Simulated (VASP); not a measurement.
These are PBEsol GGA, VASP's PBE PAW potentials (set 64) (plane waves; VASP) values and carry that method's errors.

VASP input:

**KPOINTS**
```
Automatic mesh
0
Gamma
 6 6 6
0 0 0
```

### INCAR
```
SYSTEM = NdSb
PREC = Accurate
ENCUT = 300
EDIFF = 1E-6
NELM = 100
ALGO = Normal
LREAL = .FALSE.
LASPH = .TRUE.
ISMEAR = -1
SIGMA = 0.05
GGA = PS
LMAXMIX = 6
LWAVE = .FALSE.
LCHARG = .FALSE.
ISIF = 2
ISPIN = 2
MAGMOM = 0.0 3.0
LORBIT = 11
```

File POSCAR:
```
NdSb
1.0
  0.0000000000   3.1595000000   3.1595000000
  3.1595000000   0.0000000000   3.1595000000
  3.1595000000   3.1595000000   0.0000000000
Sb Nd
1 1
Direct
  0.5017910000   0.5016160000   0.4917890000
 -0.0017910000  -0.0016160000   0.0082110000
```

POTCAR, in this order: Sb Nd (PBE.64 set). Program: vasp_std.

The resulting files:

File OUTCAR:
```
 ion  position               nearest neighbor table
   1  0.502  0.502  0.492-   2 3.12   2 3.12   2 3.14   2 3.18   2 3.20   2 3.20
   2  0.998  0.998  0.008-   1 3.12   1 3.12   1 3.14   1 3.18   1 3.20   1 3.20
  LATTYP: Found a face centered cubic cell.
 ALAT       =     6.3190000000
 Subroutine PRICEL returns:
 Original cell was already a primitive cell.
 Subroutine GETGRP returns: Found  1 space group operations
The static configuration has the point symmetry C_1 .
The dynamic configuration has the point symmetry C_1 .
The overall configuration has the point symmetry C_1 .
 Subroutine INISYM returns: Found  1 space group operations
 Subroutine IBZKPT returns following result:
 Found    112 irreducible k-points:

 Following reciprocal coordinates:
            Coordinates               Weight
  0.000000  0.000000  0.000000      1.000000
  0.166667  0.000000  0.000000      2.000000
  0.000000  0.166667  0.000000      2.000000
  0.000000  0.000000  0.166667      2.000000
  0.166667  0.166667  0.166667      2.000000
  0.333333  0.000000  0.000000      2.000000
  0.000000  0.333333  0.000000      2.000000
  0.000000  0.000000  0.333333      2.000000
  0.333333  0.333333  0.333333      2.000000
  0.500000  0.000000  0.000000      1.000000
  0.000000  0.500000  0.000000      1.000000
  0.000000  0.000000  0.500000      1.000000
  0.500000  0.500000  0.500000      1.000000
  0.166667  0.166667  0.000000      2.000000
  0.000000  0.166667  0.166667      2.000000
  0.166667  0.000000  0.166667      2.000000
  0.333333  0.166667  0.000000      2.000000
  0.000000  0.333333  0.166667      2.000000
  0.166667  0.000000  0.333333      2.000000
  0.166667  0.166667 -0.166667      2.000000
  0.333333  0.166667  0.333333      2.000000
  0.166667  0.333333  0.000000      2.000000
  0.166667 -0.166667 -0.166667      2.000000
  0.333333  0.333333  0.166667      2.000000
  0.000000  0.166667  0.333333      2.000000
 -0.166667  0.166667 -0.166667      2.000000
  0.166667  0.333333  0.333333      2.000000
  0.333333  0.000000  0.166667      2.000000
  0.500000  0.166667  0.000000      2.000000
  0.000000  0.500000  0.166667      2.000000
  0.166667  0.000000  0.500000      2.000000
  0.166667  0.166667 -0.333333      2.000000
  0.500000  0.333333  0.500000      2.000000
  0.166667  0.500000  0.000000      2.000000
  0.333333 -0.166667 -0.166667      2.000000
  0.500000  0.500000  0.333333      2.000000
  0.000000  0.166667  0.500000      2.000000
 -0.166667  0.333333 -0.166667      2.000000
  0.333333  0.500000  0.500000      2.000000
  0.500000  0.000000  0.166667      2.000000
   k-points           NKPTS =    112   k-points in BZ     NKDIM =    112   number of bands    NBANDS=     15
   number of dos      NEDOS =    301   number of ions     NIONS =      2
   total plane-waves  NPLWV =  21952
   dimension x,y,z NGX =    28 NGY =   28 NGZ =   28
   dimension x,y,z NGXF=    56 NGYF=   56 NGZF=   56
   ions per type =               1   1
   PREC   = accura    normal or accurate (medium, high low for compatibility)
   ISTART =      0    job   : 0-new  1-cont  2-samecut
   ICHARG =      2    charge: 1-file 2-atom 10-const
   ISPIN  =      2    spin polarized calculation?
   LNONCOLLINEAR =      F non collinear calculations
   LSORBIT =      F    spin-orbit coupling
   INIWAV =      1    electr: 0-lowe 1-rand  2-diag
   ENCUT  =  300.0 eV  22.05 Ry    4.70 a.u.   6.31  6.31  6.31*2*pi/ulx,y,z
   NELM   =    100;   NELMIN=  2; NELMDL= -5     # of ELM steps
   EDIFF  = 0.1E-05   stopping-criterion for ELM
   LREAL  =      F    real-space projection
   NLSPLINE    = F    spline interpolate recip. space projectors
...
```

OSZICAR:
```
       N       E                     dE             d eps       ncg     rms          rms(c)
DAV:   1     0.137200104954E+03    0.13720E+03   -0.51541E+03  6759   0.122E+03
DAV:   2     0.198085721041E+01   -0.13522E+03   -0.13052E+03  8980   0.262E+02
DAV:   3    -0.132734013474E+02   -0.15254E+02   -0.14962E+02 11119   0.111E+02
DAV:   4    -0.139182564688E+02   -0.64486E+00   -0.62437E+00 11413   0.186E+01
DAV:   5    -0.139769528695E+02   -0.58696E-01   -0.57706E-01  9582   0.457E+00    0.314E+01
DAV:   6    -0.351352517279E+02   -0.21158E+02   -0.11473E+02 11977   0.103E+02    0.650E+01
DAV:   7    -0.131574259300E+02    0.21978E+02   -0.10439E+02 11373   0.798E+01    0.266E+01
DAV:   8    -0.134101849385E+02   -0.25276E+00   -0.22116E+00 11278   0.916E+00    0.787E+00
DAV:   9    -0.133852128507E+02    0.24972E-01   -0.43519E-01 12261   0.731E+00    0.376E+00
DAV:  10    -0.135136969110E+02   -0.12848E+00   -0.39975E-02 11359   0.259E+00    0.174E+00
DAV:  11    -0.135232726326E+02   -0.95757E-02   -0.12970E-02 12468   0.115E+00    0.707E-01
DAV:  12    -0.135266742162E+02   -0.34016E-02   -0.22621E-02 10969   0.135E+00    0.605E-01
DAV:  13    -0.135267709509E+02   -0.96735E-04   -0.86729E-04 12236   0.333E-01    0.378E-01
DAV:  14    -0.135261995249E+02    0.57143E-03   -0.87470E-03 10727   0.592E-01    0.217E-01
DAV:  15    -0.135262029771E+02   -0.34522E-05   -0.50255E-04 11863   0.223E-01    0.917E-02
DAV:  16    -0.135262642961E+02   -0.61319E-04   -0.10865E-04 12838   0.924E-02    0.385E-02
DAV:  17    -0.135262715064E+02   -0.72104E-05   -0.41325E-05 10329   0.549E-02    0.235E-02
DAV:  18    -0.135262729480E+02   -0.14415E-05   -0.18350E-05  7346   0.377E-02    0.169E-02
DAV:  19    -0.135262734237E+02   -0.47570E-06   -0.11945E-05  5340   0.301E-02    0.118E-02
DAV:  20    -0.135262742207E+02   -0.79702E-06   -0.63345E-06  5610   0.236E-02
   1 F= -.13526274E+02 E0= -.13514832E+02  d E =-.228837E-01  mag=     3.1015
```

**OUTCAR**
```
------------------------ aborting loop because EDIFF is reached ----------------------------------------
  FORCE on cell =-STRESS in cart. coord.  units (eV):
  Direction    XX          YY          ZZ          XY          YZ          ZX
  --------------------------------------------------------------------------------------
  Total       -0.2931030     -0.2941269     -0.3266011     -0.0186813      0.0103814      0.0110810
  in kB       -7.4446758     -7.4706824     -8.2955105     -0.4744950      0.2636815      0.2814517
  external PRESSURE =      -7.7369562 kB  Pullay stress =       0.0000000 kB
  volume of cell :       63.08
      direct lattice vectors                 reciprocal lattice vectors
     0.000000000  3.159500000  3.159500000    -0.158252888  0.158252888  0.158252888
     3.159500000  0.000000000  3.159500000     0.158252888 -0.158252888  0.158252888
     3.159500000  3.159500000  0.000000000     0.158252888  0.158252888 -0.158252888
 POSITION                                       TOTAL-FORCE (eV/Angst)
 -----------------------------------------------------------------------------------
      3.13866      3.13922      3.17026         0.165592      0.161054     -0.084310
      3.18034      3.17978      6.30824        -0.165592     -0.161054      0.084310
 -----------------------------------------------------------------------------------
    total drift:                               -0.000521     -0.000466      0.000040
  FREE ENERGIE OF THE ION-ELECTRON SYSTEM (eV)
  ---------------------------------------------------
  free  energy   TOTEN  =       -13.5262742207 eV

  energy  without entropy=      -13.5033904730  energy(sigma->0) =      -13.51483235

 total charge

# of ion       s       p       d       f       tot
--------------------------------------------------
    1        1.132   1.420   0.011   0.000   2.564
    2        1.961   5.387   0.502   3.190  11.039
--------------------------------------------------
tot          3.093   6.807   0.513   3.190  13.603

 magnetization (x)

# of ion       s       p       d       f       tot
--------------------------------------------------
    1       -0.006  -0.064   0.001   0.000  -0.068
    2       -0.014  -0.103   0.026   3.073   2.982
--------------------------------------------------
tot         -0.020  -0.167   0.028   3.073   2.913
```
(Selected blocks of OUTCAR.)

At this cut-off the stress carries a Pulay error, which pulls relaxed volumes low.

The structure comes from a measured NdSb entry (Fm-3m) of the Crystallography Open Database, whose conditions weren't checked. The cell was not relaxed at this level, atoms are displaced from their ideal sites. With one Nd per cell the order is ferromagnetic, whereas NdSb is an antiferromagnet at low temperature. The 4f electrons are in the valence without a Hubbard U or spin–orbit coupling; a semilocal functional places such partly filled 4f states at the Fermi level, so the electronic structure shouldn't be taken as that of real NdSb.
